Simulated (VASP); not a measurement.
Here is a VASP 6.6.1 calculation.

INCAR

```
ALGO     = Fast           # electronic algorithm
EDIFF    = 1E-7           # SCF threshold, eV
ENCUT    = 520            # plane-wave cutoff, eV
GGA      = PE             # functional
ISIF     = 2              # what is computed and relaxed
ISMEAR   = -1             # smearing method
LASPH    = T              # aspherical terms in the spheres
LCHARG   = F              # write CHGCAR
LREAL    = F              # projectors in reciprocal space
LWAVE    = F              # write WAVECAR
NBANDS   = 55             # bands
NELECT   = 84.0         
NELM     = 60             # most SCF steps
PREC     = Accurate       # precision mode
SIGMA    = 0.1            # smearing width, eV
```

File KPOINTS:

```
Automatic mesh
0
Gamma
  5 3 4
  0 0 0.5
```

Contents of POSCAR:

```
NiIr4N8
1.0
    3.7744920000      0.0118260000     -0.0092040000
    0.0209000000      6.6623750000     -0.0138540000
   -1.8980400000     -0.0158670000      4.8402500000
Ir N Ni
4 8 1
Direct
    0.3411910000      0.3747060000      0.1749530000
    0.6461450000      0.8502980000      0.2982300000
    0.6668630000      0.6632400000      0.8117520000
    0.4015810000      0.1873470000      0.7335860000
    0.2032280000      0.0614550000      0.0439990000
    0.8440740000      0.5407990000      0.4639180000
    0.8177550000      0.9631970000      0.9523480000
    0.1597700000      0.4637080000      0.5111540000
    0.2048530000      0.6397340000      0.0047960000
    0.7004120000      0.1420670000      0.4686680000
    0.7487730000      0.3686560000      0.9668160000
    0.2490350000      0.8457640000      0.5164280000
    0.0789410000      0.8691080000      0.7563320000
```

Potentials or basis: VASP PAW PBE potentials, release 64 (Ir, N, Ni).

The run is started by

```sh
$ cat potpaw_PBE.64/Ir/POTCAR potpaw_PBE.64/N/POTCAR potpaw_PBE.64/Ni/POTCAR > POTCAR
$ mpirun -np 1 vasp_std > vasp.out
```

Predict the band gap on the k mesh.

none (metal or under the smearing width).

What does it give for the largest force?

6.316 eV/Å.

Forces on the atoms (eV/Å):
```
Ir  -0.088 -1.396  1.340
Ir  -1.464  0.969 -2.134
Ir  -2.925 -5.109  0.662
Ir   1.132 -1.552 -1.570
N   -0.849 -1.068  1.156
N   -1.480 -0.577 -1.041
N   -1.735  4.377  2.492
N    0.603 -0.687 -0.002
N    1.897 -0.296  1.177
N   -0.273  0.615  0.111
N   -0.242  1.937  0.839
N    4.298  0.134 -4.626
Ni   1.124  2.654  1.596
```

Caveat: the cell carries a net charge on a neutralising background, which shifts energy and pressure; the cell is charged against a uniform background, so pressure and absolute levels hang on convention; the standard files for N, O and F lose accuracy on very short bonds; the run has no spin polarisation. The run has no spin-orbit coupling, so splittings on Ir are missing.

The PBE single point behind this (13 atoms in its input) took 3.8 min (wall time) on one MPI rank of AMD EPYC 9R45 (Zen 5). The host was shared with other jobs, which can slow a run.
